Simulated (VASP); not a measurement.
Here is the system:

```yaml
crystal:
  lattice:
    - [3.02988, 0.00000, 0.00000]
    - [0.00000, 2.92501, 0.00000]
    - [0.00000, 0.00000, 2.91617]
  atoms:
    - { symbol: Al, position: [0.50000, 0.50000, 0.50000] }
    - { symbol: Ru, position: [0.03147, 0.00000, 0.00000] }
```

The numbers are results of PBE GGA, VASP's PBE PAW potentials (set 64) (plane waves; VASP), not measurements. Run with 400 eV cut-off, 11×11×11 Γ-centred mesh, first-order Methfessel-Paxton smearing of 0.10 eV, potentials Al Ru_pv.

Q: Give the force on each atom (eV/Å).

A: 
| atom | Fx | Fy | Fz |
|---|---|---|---|
| Al1 | 0.892 | 0.000 | 0.000 |
| Ru2 | -0.892 | 0.000 | 0.000 |

Q: Give the stress tensor in GPa (positive for a compressed cell).

A: 
```
 6.40   0.00   0.00
 0.00  13.40   0.00
 0.00   0.00  13.96
```
The pressure is its mean diagonal, 11.25 GPa.

The compound is RuAl in the CsCl type structure. The cell was not relaxed at this level, atoms are displaced from their ideal sites. The electron count is odd and the run is not spin-polarised, which forces a metal.
